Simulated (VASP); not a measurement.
Method: vdW-DF-cx, VASP's PBE PAW potentials (set 64) (plane waves; VASP 6.6.1).

VASP input:

File KPOINTS:
```
Automatic mesh
0
Gamma
12 12 12
0 0 0
```

File POSCAR:
```
GaSb
3.0671790
  0.0000000000   0.9999998959   0.9999998959
  0.9999998959   0.0000000000   0.9999998959
  0.9999998959   0.9999998959   0.0000000000
Ga Sb
1 1
Direct
  0.0000000000   0.0000000000   0.0000000000
  0.2500000000   0.2500000000   0.2500000000
```

**INCAR**
```
GGA = CX
LREAL = F
ENCUT = 520
NEDOS = 601   # DOS grid
LMAXMIX = 4   # l cut-off of mixed one-centre charges
LASPH = T
LUSE_VDW = T
LWAVE = F
ISIF = 2   # forces and stress, cell fixed
ALGO = Normal   # blocked Davidson
LCHARG = T
NELM = 100
LORBIT = 11
EDIFF = 1E-7   # SCF stop (eV)
ISMEAR = -5   # tetrahedra, Bloechl
AGGAC = 0.0
SYSTEM = GaSb
PREC = Accurate
```

POTCAR, in this order: Ga_d Sb (PBE.64 set). Program: vasp_std.

For a metal the tetrahedron method with Blöchl corrections gives inexact stress and forces. Unless said otherwise, spin-orbit coupling is left out, though it shifts the bands of the heavy elements here.

Problem. Estimate the energy per atom (σ→0), band gap (on the k-mesh).

Solution. 
```json
{
  "energy per atom (σ→0)": "-1.120 eV/atom",
  "band gap (on the k-mesh)": "none (metal, semimetal or under 0.01 eV)"
}
```

**OSZICAR**
```
...
DAV:   8    -0.223944916845E+01   -0.76383E-03   -0.45161E-03  2310   0.980E-01    0.802E-02
DAV:   9    -0.223985327627E+01   -0.40411E-03   -0.54505E-04  1992   0.194E-01    0.301E-02
DAV:  10    -0.223989008698E+01   -0.36811E-04   -0.44421E-05  2261   0.467E-02    0.745E-03
DAV:  11    -0.223990250811E+01   -0.12421E-04   -0.17095E-05  1955   0.305E-02    0.442E-03
DAV:  12    -0.223990339466E+01   -0.88655E-06   -0.16502E-06  2162   0.108E-02    0.112E-03
DAV:  13    -0.223990328499E+01    0.10967E-06   -0.60728E-08  1506   0.186E-03    0.363E-04
DAV:  14    -0.223990336116E+01   -0.76167E-07   -0.22480E-08  1306   0.146E-03
   1 F= -.22399034E+01 E0= -.22399034E+01  d E =0.000000E+00
```

The compound is GaSb in the zinc blende structure. It was relaxed first.
